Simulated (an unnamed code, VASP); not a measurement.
**Zn2Re (Zn-Re-Zn stack, (111) layers): VASP beside the unnamed code**

Wanted: the spread between two codes on one cell, functional and k mesh. Of the first pair: The structure shown is the start of the unnamed-code relaxation below; VASP solves that cell, so the two are compared at the walk's first step.

Program: the unnamed code. Level of theory: plane waves, with VASP 6.6.1 beside it; PBE. Results are calculated unless marked as measured.

## (1) The starting structure

The cell holds 3 atoms: 2 Zn and 1 Re. Its edges and angles: a = 2.750 Å, b = 2.750 Å, c = 32.781 Å, α = 90.0°, β = 90.0°, γ = 120.0°. It derives from Zn2Re. Vacuum lies along c. The height across the vacuum is the one that the program set for its solve, not the one typed.

## (2) the unnamed code: relaxation, PBE

The unnamed code runs on its PAW soft_1 files.

The two programs are compared at the cell with which this relaxation starts, whose forces are those of its first step.

input.yaml

```yaml
crystal:
  lattice:
    - [2.74983, 0.0, 0.0]
    - [-1.37491, 2.38142, 0.0]
    - [0.0, 0.0, 15.49045]
  atoms:
    - { symbol: Zn, position: [0.0, 0.0, 0.35505756] }
    - { symbol: Re, position: [0.33333333, 0.66666667, 0.5] }
    - { symbol: Zn, position: [0.66666667, 0.33333333, 0.64494244] }
  periodic: [true, true, false]
kpoints:
  mp_grid: { grid: [12, 12, 1] }
hamiltonian:
  xc: pbe
  pseudopotentials: { kind: paw, paw: { folder: soft_1 } }
scf:
  occupations: { method: gaussian, width: 0.1 }
output:
  forces: true
  stress: true
  eigenvalues: true
relax:
  adjacent_minimum: "off"
  f_tol: 0.005
  max_steps: 80
  cell: { stress_2d_tol: 0.02 }
```

Command:

```
dft run input.yaml --threads 4 --pin off --max-ram 12288MiB --backend cpu --events-out ev --progress --plain --runs-dir out
```

Numbers of over 12 decimals in the logs are rounded to 6 here.

What it wrote:

```text
Warning: crystal.periodic: the lattice vector that does not repeat stood 0.000° off the slab's normal, 15.490 Å along it as the deck builds it. The run solves the slab on a vector along the normal, 32.781 Å long, with every atom where it was (on the deck's vector they left 11.00 Å outside them, and the widest stretch free of ions among them is 2.25 Å). A fractional position that the run reports is one of the run's ce [...]
crystal.periodic: the lattice vector that does not repeat stood 0.000° off the slab's normal, 15.490 Å along it as the deck builds it. The run solves the slab on a vector along the normal, 32.781 Å long, with every atom where it was (on the deck's vector they left 11.00 Å outside them, and the widest stretch free of ions among them is 2.25 Å). A fractional position that the run reports is one of the run's cell, which [...]
Engine: dft, aarch64-unknown-linux-gnu
Pseudopotentials: kind: paw
Pseudopotential: Zn, paw, valence charge 12, recommended cutoff 420 eV (normal), soft_1/Zn.paw
Pseudopotential: Re, paw, valence charge 15, recommended cutoff 420 eV (normal), soft_1/Re.paw
Functional definition: PBE
  parameter kappa = 0.804
  parameter beta = 0.066725
  exchange = pbe_x(kappa = kappa, mu = beta*pi^2/3)
  correlation = pbe_c(beta = beta)
Crystal: 3 atoms, lattice volume = 214.666 Å³
Basis set: ecut = 420 eV, 4195 PW (Γ), exchange–correlation on 40×40×450 points (8 copies of the dense FFT grid, shifted against one another)
Bands: 24, of which v1, the nominal top of the filled ones, is band 20 counted from 1 (19 counted from 0)
Symmetry: 12 space group operations
Space group: P-3m1 (ITA 164), of the structure as read, at distance tolerance 6.0e-5 Å
k-points: 19 of 144
Non-local potential: Zn, projectors of the file, l = 0: 2, l = 1: 2, l = 2: 3, l = 3: 1
Non-local potential: Re, projectors of the file, l = 0: 3, l = 1: 2, l = 2: 2, l = 3: 1
PAW form: soft (Blöchl's): semilocal exchange-correlation on the pseudo side does not see the compensation charge
PAW one-centre angular grid: Zn, 590 points (default); XC on 64 Gauss nodes
PAW one-centre angular grid: Re, 590 points (default); XC on 64 Gauss nodes
Initial density: superposition of atomic densities (neutral atoms: chi_scale 0, normalization atom)
Initial wavefunctions: pseudopotential atomic-orbital guess
Functional: x = pbe(κ = 0.804, μ = 0.219515), c = pbe(β = 0.066725)
SCF iter   1: F=—  HF=-17507.816329 eV  |F-HF|=—  |Δ(HF+E_count)|=         —  Δρ=3.58e-2  dr2=1.49e1  ethr=3.10e-3  ⟨swp⟩=18.4  Hψ=4750  notcnv=0
preconditioner: auto → LDOS  [metal: Δε(μ)=0.039 eV  Ē_g=7.631 eV  σ=0.100 eV  W_gap=0.21  n_scr=20 (ndim 8)  ℏωp=14.1 eV  f_vac=0.740  D(μ)=2.11/eV (n_scr^D=12)  β→1.0]
SCF iter   2: F=—  HF=-17507.195463 eV  |F-HF|=—  |Δ(HF+E_count)|=   6.21e-1  Δρ=3.18e-2  dr2=7.77e0  ethr=3.10e-3  ⟨swp⟩=5.4  Hψ=1473  notcnv=0  defer=7
[...]
SCF iter   6: F=—  HF=-17506.292629 eV  |F-HF|=—  |Δ(HF+E_count)|=   7.72e-8  Δρ=2.52e-6  dr2=1.59e-8  ethr=1.37e-9  ⟨swp⟩=3.4  Hψ=952  notcnv=0
SCF iter   7: F=—  HF=-17506.292629 eV  |F-HF|=—  |Δ(HF+E_count)|=   2.61e-8  Δρ=3.29e-7  dr2=1.33e-10  ethr=4.09e-11  ⟨swp⟩=3.3  Hψ=1104  notcnv=0
SCF iter   8: F=—  HF=-17506.292629 eV  |F-HF|=—  |Δ(HF+E_count)|=   2.79e-9  Δρ=7.12e-8  dr2=9.96e-12  ethr=1.00e-12  ⟨swp⟩=3.3  Hψ=1094  notcnv=0
SCF iter   9: F=-17506.292629 eV  HF=-17506.292629 eV  |F-HF|=8.73e-11  |Δ(HF+E_count)|=  1.46e-10  Δρ=1.55e-8  dr2=6.66e-13  ethr=1.00e-12  ⟨swp⟩=14.3  Hψ=4004  notcnv=0
SCF 5 converged in 9 iterations: F = -17506.292629 eV  dr2 = 6.66e-13
relax step   5: F+E_penalty+E_count = -17506.29262934 eV  Δ(F+E_penalty+E_count) = +1.964e-3 eV  max|allowed force component| = 1.653e-3 eV/Å  Δτ_max = 0.0000 Å  P = +0.022 N/m  Ω = 203.071 Å³  fix = [c, alpha, beta]  reactions: c +0.000 N/m  stress off target by 2.23e-2 N/m on what of the cell is left free  SCF on the basis re-selected at this cell (its energy is not comparable with the rows above)  (9 SCF iters)
[...]
relax step   6: F+E_penalty+E_count = -17506.29262818 eV  Δ(F+E_penalty+E_count) = +1.165e-6 eV  max|allowed force component| = 1.763e-4 eV/Å  Δτ_max = 0.0004 Å  P = +0.002 N/m  Ω = 203.084 Å³  energy of the carried Pulay correction = -2.091e-6 eV  fix = [c, alpha, beta]  reactions: c +0.000 N/m  (5 SCF iters, dr2 threshold 5.91e-10 eV, accepted)
[...]
relax step   7: F+E_penalty+E_count = -17506.29262818 eV  Δ(F+E_penalty+E_count) = -2.183e-10 eV  max|allowed force component| = 1.723e-4 eV/Å  Δτ_max = 0.0000 Å  P = +0.002 N/m  Ω = 203.084 Å³  fix = [c, alpha, beta]  reactions: c +0.000 N/m  stress off target by 1.95e-3 N/m on what of the cell is left free  SCF on the basis re-selected at this cell (its energy is not comparable with the rows above)  (8 SCF iters)
basis re-selected at this cell: Δ(F+E_penalty+E_count) = -2.183e-10 eV, ΔP = +0.000 N/m vs the last step (what re-selecting the basis moved, of the pressure what is left beyond the Pulay correction that the steps carried, after the strain that the cell walked since its last selection, with what the two solves' SCF thresholds leave and, on support functions, any second-order correction that the steps lacked; it is no  [...]
SCF converged after 8 iterations
Free energy (F): -17506.292628 eV
Harris-Foulkes:  -17506.292628 eV  (|F-HF|=5.09e-11)
Internal energy: -17506.276122 eV  (E = F + TS)
E sigma→0 (E₀):  -17506.284375 eV
Entropy (-TS):   -0.016506 eV (-5.502 meV/atom)
Fermi energy:    -4.807877 eV
--- Per-component energies (eV) ---
  E_band       = -772.974936
  E_kinetic    = 815.759028
  E_local      = -138428.240030  (includes V_loc(G=0)·N_el)
  E_nonlocal   = 1714.734909
  E_hartree    = 68250.545260
  E_xc         = -512.387209
  E_vxc        = -390.752588  (∫ρ·V_xc dr)
  E_paw        = -12496.419674  (= ΣΔE_a)
  E_vpaw       = -985.566259  (= ΣTr[D̂ρ^β])
  E_aug_tail   = -0.000469  (compensation charges beyond the density's cutoff)
  E_ewald      = 63149.732062
  E_smearing   = -0.016506  (= −TS)
  E_closure    = 0.000000  (closes the sum)
  Σ components = -17506.292628   (vs F -17506.292628, Δ=0.00e0)
--- Forces (eV/Å), atoms counted from 1 ---
  atom   1  Zn     0.00000000     0.00000000    -0.00017234
  atom   2  Re    -0.00000000     0.00000000     0.00000000
  atom   3  Zn    -0.00000000    -0.00000000     0.00017234
  max |Σ_I F_I| component: 1.68e-29 eV/Å
--- 2D stress c σ (N/m, compression-positive) ---
        0.001952      -0.000000       0.000000
       -0.000000       0.001952      -0.000000
        0.000000      -0.000000       0.000000
  P = ½ c Tr σ = 0.0020 N/m
--- Band table (eV; the first three rows and the last of 19) ---
  k-point 0: bands = [... 16 lower, -10.3963, -6.9522, -5.9324, -5.9324, -5.8138, -2.6177, -2.6177, -0.7857]
  k-point 1: bands = [... 16 lower, -10.1934, -6.7503, -6.2071, -5.8251, -5.6503, -2.7159, -2.6974, -0.6159]
  k-point 2: bands = [... 16 lower, -9.5957, -6.7426, -6.1907, -5.9849, -4.8289, -2.9745, -2.5942, -0.1140]
  k-point 18: bands = [... 16 lower, -6.9162, -6.9162, -5.8053, -2.6093, -1.8735, -1.8735, -0.7284, -0.7284]
--- Relaxed structure (5 steps of the walk, 5 accepted, 2 SCFs on fresh bases) ---
  F+E_penalty+E_count = -17506.29262818 eV   max|allowed force component| = 1.723e-4 eV/Å   (the final SCF, on the basis selected at the relaxed cell)
  cell:  # Å, volume = 203.0835 Å³
    - [2.674617, -2.8077951665478013e-6, 0]
    - [-1.337306, 2.316288, 0]
    - [0, 0, 32.780894478792]
  atoms:
    - { symbol: Zn, position: [-2.257833314320269e-18, 0, 0.165222] }
    - { symbol: Re, position: [0.333333, 0.666667, 0.236273] }
    - { symbol: Zn, position: [0.666667, 0.333333, 0.307323] }
```

Run time: 16 s. Hardware: 4 threads of Arm Neoverse V2, shared host; peak memory 0.55 GiB.

The column dr2 measures how far the density is from self-consistency, as an energy; F and HF (Harris–Foulkes) agree once it is small.

## (3) VASP: single point, PBE, start cell, pair 1

The same cell, functional, mesh and smearing now go to VASP, with its own data sets.

Lines of VASP's logs that name or quote its potential files are left out.

INCAR

```
SYSTEM = Zn2Re
PREC = Accurate
ENCUT = 520
EDIFF = 1E-06
NELM = 120
ISMEAR = 0
SIGMA = 0.1
LREAL = .FALSE.
ALGO = Normal
GGA = PE
NBANDS = 21
LASPH = .TRUE.
LORBIT = 11
LWAVE = .FALSE.
LCHARG = .FALSE.
ISIF = 2
LDIPOL = .TRUE.
IDIPOL = 3
DIPOL = 0.5 0.5 0.236
LVHAR = .TRUE.
GGA_COMPAT = .FALSE.
NELMDL = -8
KPAR = 2
```

POSCAR

```
Zn2Re
1.0
    2.7498280000     -0.0000030000      0.0000000000
   -1.3749120000      2.3814230000      0.0000000000
    0.0000000000      0.0000000000     32.7808940000
Zn Re
2 1
Direct
    0.0000000000      0.0000000000      0.1677806896
    0.6666668579      0.3333334733      0.3047643850
    0.3333335058      0.6666665267      0.2362725373
```

KPOINTS

```
Automatic mesh
0
Gamma
12 12 1
0 0 0
```

Potentials, in the order of the species: Zn and Re (PBE family, release 64).

Command:

```
mpirun -np 2 vasp_std
```

What it wrote:

```text
[banner, memory and clock lines left out]
running    2 mpi-ranks, on    1 nodes
 distrk:  each k-point on    1 cores,    2 groups
 distr:  one band on    1 cores,    1 groups

 POSCAR found type information on POSCAR ZnRe
 POSCAR found :  2 types and       3 ions
 LDA part: xc-table for (Slater+PW92), standard interpolation
 POSCAR, INCAR and KPOINTS ok, starting setup
 FFT: planning ... GRIDC
 FFT: planning ... GRID_SOFT
 FFT: planning ... GRID
 WAVECAR not read
 entering main loop
       N       E                     dE             d eps       ncg     rms          rms(c)
DAV:   1     0.141086854095E+03    0.14109E+03   -0.13336E+04  1194   0.129E+03
DAV:   2    -0.567962554437E+01   -0.14677E+03   -0.13979E+03  1237   0.305E+02
DAV:   3    -0.144223773554E+02   -0.87428E+01   -0.83620E+01  1210   0.892E+01
DAV:   4    -0.146029854728E+02   -0.18061E+00   -0.17174E+00  1196   0.949E+00
DAV:   5    -0.146080345273E+02   -0.50491E-02   -0.50327E-02  1266   0.152E+00
DAV:   6    -0.146081441496E+02   -0.10962E-03   -0.10959E-03  1034   0.180E-01
DAV:   7    -0.146081496962E+02   -0.55466E-05   -0.55460E-05  1223   0.580E-02
DAV:   8    -0.146081498098E+02   -0.11355E-06   -0.11343E-06   802   0.734E-03    0.242E+01
DAV:   9    -0.137383596214E+02    0.86979E+00   -0.19310E+00  1386   0.335E+01    0.108E+01
DAV:  10    -0.135666414152E+02    0.17172E+00   -0.12095E+00  1463   0.211E+01    0.229E+00
DAV:  11    -0.135335504553E+02    0.33091E-01   -0.47579E-01  1458   0.148E+01    0.136E+00
DAV:  12    -0.135120021887E+02    0.21548E-01   -0.82045E-02  1466   0.551E+00    0.456E-01
DAV:  13    -0.135103349790E+02    0.16672E-02   -0.71964E-03  1206   0.767E-01    0.706E-02
DAV:  14    -0.135103266609E+02    0.83181E-05   -0.48392E-04  1258   0.155E-01    0.311E-02
DAV:  15    -0.135103224538E+02    0.42071E-05   -0.57113E-05  1115   0.712E-02    0.143E-02
DAV:  16    -0.135103426463E+02   -0.20193E-04   -0.58778E-06   966   0.296E-02    0.684E-03
DAV:  17    -0.135103990762E+02   -0.56430E-04   -0.11221E-05   772   0.314E-02    0.737E-03
DAV:  18    -0.135104227389E+02   -0.23663E-04   -0.13947E-06   717   0.136E-02    0.436E-03
DAV:  19    -0.135104629057E+02   -0.40167E-04   -0.23389E-06   600   0.181E-02    0.510E-03
DAV:  20    -0.135104717927E+02   -0.88870E-05   -0.45415E-07   757   0.782E-03    0.148E-03
DAV:  21    -0.135104840732E+02   -0.12280E-04   -0.51240E-07   571   0.996E-03    0.213E-03
DAV:  22    -0.135104892917E+02   -0.52185E-05   -0.23788E-07   676   0.501E-03    0.515E-04
DAV:  23    -0.135104915362E+02   -0.22445E-05   -0.14646E-07   509   0.638E-03    0.778E-04
DAV:  24    -0.135104915960E+02   -0.59811E-07   -0.61426E-08   619   0.371E-03
   1 F= -.13510492E+02 E0= -.13506015E+02  d E =-.895340E-02
```

OUTCAR, selected parts (step 3):

```text
ion  position               nearest neighbor table
   1  0.000  0.000  0.168-   3 2.75   3 2.75   3 2.75
   2  0.667  0.333  0.305-   3 2.75   3 2.75   3 2.75
   3  0.333  0.667  0.236-   1 2.75   2 2.75   2 2.75   1 2.75   1 2.75   2 2.75

  LATTYP: Found a hexagonal cell.
 ALAT       =     2.7498280000
 C/A-ratio  =    11.9210706997

 Subroutine GETGRP returns: Found 12 space group operations
 (whereof  6 operations were pure point group operations)

The static configuration has the point symmetry C_3v.
 The point group associated with its full space group is D_3d.

 Found     19 irreducible k-points:

   k-points           NKPTS =     19   k-points in BZ     NKDIM =     19   number of bands    NBANDS=     21

   dimension x,y,z NGX =    20 NGY =   20 NGZ =  250
   dimension x,y,z NGXF=    40 NGYF=   40 NGZF=  500

   ENCUT  =  520.0 eV  38.22 Ry    6.18 a.u.   5.11  5.11 60.95*2*pi/ulx,y,z

   NELECT =      31.0000    total number of electrons

 k-points in reciprocal lattice and weights: Automatic mesh
   0.00000000  0.00000000  0.00000000       0.007
   0.08333333 -0.00000000  0.00000000       0.042
   0.16666667 -0.00000000  0.00000000       0.042
   0.25000000 -0.00000000  0.00000000       0.042
   0.33333333 -0.00000000  0.00000000       0.042
   0.41666667  0.00000000  0.00000000       0.042
   0.50000000 -0.00000000  0.00000000       0.021
   0.08333333  0.08333333  0.00000000       0.042
   0.16666667  0.08333333  0.00000000       0.083
[...]
0.33333333  0.25000000  0.00000000       0.083
   0.33333333  0.33333333  0.00000000       0.014

 dipolmoment           0.000000      0.000000      0.000000 electrons x Angstroem

 average (electrostatic) potential at core
       1 -42.2013       2 -42.2013       3 -50.0445

 E-fermi :  -2.8136

 k-point     1 :       0.0000    0.0000    0.0000
  band No.  band energies     occupation
    ...
     13      -7.9787      2.00000
     14      -4.5668      2.00000
     15      -3.8248      2.00000
     16      -3.8248      2.00000
     17      -3.4633      2.00000
     18      -0.9742      0.00000
     19      -0.9742      0.00000
     20       1.2693      0.00000
     21       1.5758      0.00000

 k-point     2 :       0.0833   -0.0000    0.0000
  band No.  band energies     occupation
    ...
     13      -7.7850      2.00000
     14      -4.3838      2.00000
     15      -4.0672      2.00000
     16      -3.5721      2.00000
     17      -3.5322      2.00000
     18      -1.0600      0.00000
     19      -0.9151      0.00000
     20       1.4350      0.00000
     21       1.7977      0.00000

 k-point     3 :       0.1667   -0.0000    0.0000
  band No.  band energies     occupation
    ...
     13      -7.2226      2.00000
     14      -4.5533      2.00000
     15      -3.8996      2.00000
     16      -3.7511      2.00000
     17      -2.8369      1.25875
     18      -1.2872      0.00000
     19      -0.5902      0.00000
     20       1.9261      0.00000
     21       2.4121      0.00000

  Total       -2.3874844     -2.3874856      0.1495816      0.0000006     -0.0000000      0.0000000
  in kB      -17.8192136    -17.8192225      1.1164160      0.0000045     -0.0000000      0.0000000
  external PRESSURE =     -11.5073400 kB  Pullay stress =       0.0000000 kB

  energy-cutoff  :      520.00
  volume of cell :      214.67
      direct lattice vectors                 reciprocal lattice vectors
     2.749828000 -0.000003000  0.000000000     0.363659338  0.209958326  0.000000000
    -1.374912000  2.381423000  0.000000000     0.000000458  0.419917264  0.000000000
     0.000000000  0.000000000 32.780894000     0.000000000  0.000000000  0.030505574

 POSITION                                       TOTAL-FORCE (eV/Angst)
 -----------------------------------------------------------------------------------
      0.00000      0.00000      5.50000         0.000000      0.000000     -0.036212
      1.37492      0.79381      9.99045        -0.000000     -0.000000      0.036212
      0.00000      1.58761      7.74523         0.000000      0.000000      0.000000
 -----------------------------------------------------------------------------------
    total drift:                               -0.000057     -0.000036      0.000156

  FREE ENERGIE OF THE ION-ELECTRON SYSTEM (eV)
  ---------------------------------------------------
  free  energy   TOTEN  =       -13.5104915960 eV

  energy  without entropy=      -13.5015381983  energy(sigma->0) =      -13.50601490

 vacuum level on the upper side and lower side of the slab         1.937         1.937

 total charge
# of ion       s       p       d       tot
------------------------------------------
    1        0.595   0.434   9.728  10.757
    2        0.595   0.434   9.728  10.757
    3        0.570   0.586   4.726   5.882
--------------------------------------------------
tot          1.759   1.455  24.183  27.397

[... 3 further parts left out ...]
```

The data set Re keeps the semicore shell frozen, which is cheaper and a little less accurate.

## (4) Differences

Known differences besides the potentials themselves: the unnamed code cuts the interaction across the vacuum, VASP repeats the sheet with a dipole correction (LDIPOL); the data sets hold 39 valence electrons in the unnamed code (on its PAW soft_1 files) and 31 in VASP; the cutoff is 420 eV in the unnamed code and 520 eV in VASP. Total energies have different zeros and are not compared.

The largest component of a force difference here is 12 meV/Å. Where the cell holds vacuum, a pressure given here is an average over it and none of the material.

## (5) the unnamed code: relaxation, PBE

This run makes the geometry at which the two programs are then compared.

The structure compared here is the end of the unnamed-code relaxation.

This is the run of step 2 again, met here at its other cell.

## (6) VASP: single point, PBE, relaxed cell, pair 2

The same cell, functional, mesh and smearing now go to VASP, with its own data sets.

INCAR is that of step 3.

POSCAR

```
Zn2Re
1.0
    2.6746173065     -0.0000028078      0.0000000000
   -1.3373062216      2.3162879367      0.0000000000
    0.0000000000      0.0000000000     32.7808944788
Zn Re
2 1
Direct
    0.0000000000      0.0000000000      0.1652217728
    0.6666666667      0.3333333333      0.3073232949
    0.3333333333      0.6666666667      0.2362725338
```

KPOINTS is that of step 3.

Command:

```
mpirun -np 2 vasp_std
```

What it wrote:

```text
[... set-up lines as in an earlier step ...]
 entering main loop
       N       E                     dE             d eps       ncg     rms          rms(c)
DAV:   1     0.148083013520E+03    0.14808E+03   -0.13273E+04  1147   0.131E+03
DAV:   2    -0.509195776870E+01   -0.15317E+03   -0.14798E+03  1275   0.326E+02
DAV:   3    -0.144645821212E+02   -0.93726E+01   -0.90275E+01  1172   0.939E+01
DAV:   4    -0.146737407741E+02   -0.20916E+00   -0.20583E+00  1179   0.101E+01
[...]
DAV:  22    -0.135782011017E+02   -0.53380E-05   -0.20595E-07   592   0.108E-02    0.773E-04
DAV:  23    -0.135782046498E+02   -0.35481E-05   -0.16949E-07   572   0.582E-03    0.744E-04
DAV:  24    -0.135782054149E+02   -0.76510E-06   -0.10836E-07   589   0.690E-03
   1 F= -.13578205E+02 E0= -.13569865E+02  d E =-.166818E-01
```

OUTCAR, selected parts (step 6):

```text
  Total       -0.0099408     -0.0099408      0.0659762     -0.0000000     -0.0000000     -0.0000000
  in kB       -0.0784255     -0.0784255      0.5205027     -0.0000000     -0.0000000     -0.0000000
  external PRESSURE =       0.1212172 kB  Pullay stress =       0.0000000 kB

 POSITION                                       TOTAL-FORCE (eV/Angst)
 -----------------------------------------------------------------------------------
      0.00000      0.00000      5.41612        -0.000000     -0.000000     -0.018058
      1.33731      0.77209     10.07433         0.000000      0.000000      0.018058
      0.00000      1.54419      7.74522         0.000000      0.000000      0.000000
 -----------------------------------------------------------------------------------
    total drift:                                0.000004     -0.000001      0.000137

  FREE ENERGIE OF THE ION-ELECTRON SYSTEM (eV)
  ---------------------------------------------------
  free  energy   TOTEN  =       -13.5782054149 eV

  energy  without entropy=      -13.5615235993  energy(sigma->0) =      -13.56986451

[... 1 part as in an earlier step ...]

[... 2 further parts left out ...]
[key lines of the parts left out:]
E-fermi :  -2.7554
```

The run ends at a pressure of 0.01 GPa, with forces up to 0.018 eV/Å.

[end of part 1 of 2]

[Lines on the potential files, build, host, timing and source positions are cut from VASP's logs without a mark.]

[Logs are printed without paths, hosts, clocks, repeated set-up lines and the standing remarks that a program may print on its own settings, such as how far it seeks lower states.]

[Hosts, paths, dates, database ids (printed as entryN), source tags and the programs' standing remarks are cut or masked in the printed files.]

[VASP runs that did not converge can be left out without a line of their own.]
